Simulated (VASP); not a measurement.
Calculation: PBE GGA, VASP's PBE PAW potentials (set 64) (plane waves; VASP 6.6.1).

A VASP calculation is set up with these files.

**INCAR**
```
# general
SYSTEM  = Ir, (111) planes slid
PREC    = Normal
ENCUT   = 400
LREAL   = Auto
LASPH   = .TRUE.
SYMPREC = 1E-4

# electronic loop
EDIFF   = 1E-6
NELM    = 100
NELMIN  = 4
ALGO    = Normal
LMAXMIX = 6

# smearing
ISMEAR  = 1
SIGMA   = 0.1

# functional
GGA     = PE

# output
LWAVE   = .FALSE.
LCHARG  = .FALSE.
LORBIT  = 11
LVHAR   = .TRUE.
```

**KPOINTS**
```
K-points
0
Gamma
  14 14 2
0 0 0
```

**POSCAR**
```
Ir, (111) planes slid
1
    2.7152900000     0.0000000000     0.0000000000
   -1.3576450000     2.3515100000     0.0000000000
   -1.0182340000    -0.5878780000    19.9532250000
Ir
9
Direct
  0.0000500000   0.0000250000   0.0001000000
  0.7222720000   0.3611360000   0.1112110000
  0.4444940000   0.7222470000   0.2223220000
  0.1667170000   0.0833580000   0.3334330000
  0.8889390000   0.4444690000   0.4445440000
  0.6111610000   0.8055810000   0.5556560000
  0.3333830000   0.1666920000   0.6667670000
  0.0556060000   0.5278030000   0.7778780000
  0.7778280000   0.8889140000   0.8889890000
```

POTCAR, in this order: Ir (PBE.64 set). Program: vasp_std. Read from the step before: WAVECAR.

The resulting files:

**OSZICAR**
```
       N       E                     dE             d eps       ncg     rms          rms(c)
DAV:   1    -0.784919303497E+02   -0.78492E+02   -0.69543E-01 21560   0.514E+00    0.318E+00
DAV:   2    -0.932899365042E+02   -0.14798E+02   -0.82952E+01 21560   0.627E+01    0.424E+01
DAV:   3    -0.781054291200E+02    0.15185E+02   -0.42286E+01 21656   0.437E+01    0.618E+00
DAV:   4    -0.783541033760E+02   -0.24867E+00   -0.73680E+00 17504   0.102E+01    0.180E+00
DAV:   5    -0.783718770839E+02   -0.17774E-01   -0.67360E-01 17208   0.444E+00    0.938E-01
DAV:   6    -0.783750318626E+02   -0.31548E-02   -0.84270E-02 16152   0.185E+00    0.602E-01
DAV:   7    -0.783720430092E+02    0.29889E-02   -0.21030E-02 17928   0.969E-01    0.303E-01
DAV:   8    -0.783720569039E+02   -0.13895E-04   -0.17384E-03 13552   0.190E-01    0.276E-01
DAV:   9    -0.783720104238E+02    0.46480E-04   -0.55824E-04 19648   0.118E-01    0.222E-01
DAV:  10    -0.783721187441E+02   -0.10832E-03   -0.52985E-04 16408   0.157E-01    0.150E-01
DAV:  11    -0.783720994616E+02    0.19282E-04   -0.18779E-04 16192   0.120E-01    0.137E-01
DAV:  12    -0.783720039189E+02    0.95543E-04   -0.15036E-04 18840   0.789E-02    0.103E-01
DAV:  13    -0.783719602866E+02    0.43632E-04   -0.84969E-05 18304   0.505E-02    0.520E-02
DAV:  14    -0.783719600927E+02    0.19395E-06   -0.12994E-05 12112   0.189E-02    0.513E-02
DAV:  15    -0.783719524629E+02    0.76298E-05   -0.22020E-05  9200   0.182E-02    0.399E-02
DAV:  16    -0.783719537737E+02   -0.13109E-05   -0.84692E-05 11704   0.174E-02    0.266E-02
DAV:  17    -0.783719625843E+02   -0.88106E-05   -0.10457E-04  8856   0.985E-03    0.218E-02
DAV:  18    -0.783719666014E+02   -0.40170E-05   -0.40594E-05  6464   0.551E-03    0.226E-02
DAV:  19    -0.783719692594E+02   -0.26580E-05   -0.23771E-05  5952   0.280E-03    0.235E-02
DAV:  20    -0.783719708481E+02   -0.15887E-05   -0.31739E-05  7264   0.106E-02    0.185E-02
DAV:  21    -0.783719742037E+02   -0.33556E-05   -0.32822E-05  8208   0.532E-03    0.194E-02
DAV:  22    -0.783719785818E+02   -0.43782E-05   -0.38458E-05  7672   0.692E-03    0.244E-02
DAV:  23    -0.783719815753E+02   -0.29935E-05   -0.30053E-05  6048   0.498E-03    0.246E-02
DAV:  24    -0.783719836196E+02   -0.20443E-05   -0.20029E-05  5736   0.187E-03    0.261E-02
DAV:  25    -0.783719845177E+02   -0.89811E-06   -0.97643E-06  5720   0.172E-03
   1 F= -.78371985E+02 E0= -.78372454E+02  d E =0.140958E-02
```

File OUTCAR:
```
------------------------ aborting loop because EDIFF is reached ----------------------------------------
  FORCE on cell =-STRESS in cart. coord.  units (eV):
  Direction    XX          YY          ZZ          XY          YZ          ZX
  --------------------------------------------------------------------------------------
  Total        8.3152089      7.8291678     19.2653798      0.4209232      0.9265221      1.6047850
  in kB      104.5701182     98.4577787    242.2769001      5.2934317     11.6517250     20.1814000
  external PRESSURE =     148.4349324 kB  Pullay stress =       0.0000000 kB
  volume of cell :      127.40
      direct lattice vectors                 reciprocal lattice vectors
     2.715290000  0.000000000  0.000000000     0.368284787  0.212629332  0.025058616
    -1.357645000  2.351510000  0.000000000     0.000000000  0.425258664  0.012529314
    -1.018234000 -0.587878000 19.953225000     0.000000000  0.000000000  0.050117212
 POSITION                                       TOTAL-FORCE (eV/Angst)
 -----------------------------------------------------------------------------------
     -0.00000     -0.00000      0.00200         0.168795      0.097454      5.040655
      1.35764      0.78384      2.21902         0.117414      0.067789      0.012882
     -0.00000      1.56767      4.43604         0.062598      0.036141      0.145567
      0.00000     -0.00000      6.65306        -0.009326     -0.005384     -0.063572
      1.35765      0.78384      8.87009         0.000000     -0.000000      0.000000
     -0.00000      1.56767     11.08713         0.009326      0.005384      0.063572
     -0.00000      0.00000     13.30415        -0.062598     -0.036141     -0.145567
     -1.35764      0.78384     15.52117        -0.117414     -0.067789     -0.012882
      0.00000      1.56767     17.73820        -0.168795     -0.097454     -5.040655
 -----------------------------------------------------------------------------------
    total drift:                                0.000091      0.000052      0.000597
  FREE ENERGIE OF THE ION-ELECTRON SYSTEM (eV)
  ---------------------------------------------------
  free  energy   TOTEN  =       -78.3719845177 eV

  energy  without entropy=      -78.3733941015  energy(sigma->0) =      -78.37245438

 total charge

# of ion       s       p       d       tot
------------------------------------------
    1        0.720   0.755   7.086   8.561
    2        0.677   0.739   6.987   8.403
    3        0.675   0.740   6.978   8.394
    4        0.674   0.740   6.977   8.392
    5        0.674   0.740   6.981   8.396
    6        0.674   0.740   6.977   8.392
    7        0.675   0.740   6.978   8.394
    8        0.677   0.739   6.987   8.403
    9        0.720   0.755   7.086   8.561
--------------------------------------------------
tot          6.166   6.690  63.039  75.895
```
(Selected blocks of OUTCAR.)

OUTCAR:
```
 val. band max:       10.3330466037   @ k =   0.1429   0.2143   0.5000

 cond. band min:      10.3353312275   @ k =   0.0714   0.4286   0.5000


 Fermi energy:        10.3337740002

 k-point     1 :       0.0000    0.0000    0.0000
  band No.  band energies     occupation
      1      -0.7012      2.00000
      2      -0.1731      2.00000
      3      -0.1481      2.00000
      4       1.1551      2.00000
      5       1.1617      2.00000
      6       2.0705      2.00000
      7       2.2170      2.00000
      8       2.3153      2.00000
      9       2.6368      2.00000
     10       4.4828      2.00000
     11       6.0524      2.00000
     12       6.0644      2.00000
     13       6.3134      2.00000
     14       6.4345      2.00000
     15       6.4404      2.00000
     16       6.4435      2.00000
     17       6.4959      2.00000
     18       6.5292      2.00000
     19       6.5744      2.00000
     20       6.5840      2.00000
     21       6.6158      2.00000
     22       6.6244      2.00000
     23       6.6329      2.00000
     24       6.6992      2.00000
     25       6.8128      2.00000
     26       6.8661      2.00000
     27       6.8850      2.00000
     28       6.9047      2.00000
     29       6.9130      2.00000
     30       6.9353      2.00000
     31       6.9462      2.00000
     32       6.9600      2.00000
     33       7.2354      2.00000
     34       7.3178      2.00000
     35       8.1514      2.00000
     36       8.7439      2.00000
     37       9.0921      2.00000
     38       9.1125      2.00000
     39       9.1149      2.00000
     40       9.1245      2.00000
     41       9.1575      2.00000
     42       9.1818      2.00000
     43       9.1914      2.00000
     44       9.2674      2.00000
     45       9.6308      2.00000
     46       9.6622      2.00000
     47       9.6887      2.00000
     48       9.8127      2.00000

 k-point     2 :       0.0714    0.0000   -0.0000
  band No.  band energies     occupation
...
```

Unless said otherwise, spin-orbit coupling is left out, though it shifts the bands of the heavy elements here.

The cell is a supercell, built from Ir (fcc). VASP warned that the highest band is occupied, so more bands are needed.
